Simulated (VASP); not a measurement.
Consider the following.

```
YN
1.0
    0.00000     2.46470     2.45244
    2.45244     0.00000     2.45244
    2.45244     2.46470     0.00000
Y N
1 1
Cartesian
  0.00000   0.00000   0.00000
  2.45244   2.46470   2.45244
```

All values below come from PBE GGA, VASP's PBE PAW potentials (set 64) (plane waves; VASP). Numerical set-up: 600 eV cut-off, 8×8×8 Γ-centred mesh, Gaussian smearing of 0.050 eV, potentials Y_sv N.

Task: What does the run give for the energy per atom (σ→0)?

Result: 
The energy per atom (σ→0) is -9.114 eV/atom.

The absolute energy has meaning only against runs of the same code, potentials and settings.

The compound is YN in the rock salt structure. This cell was strained or had an atom moved on purpose.
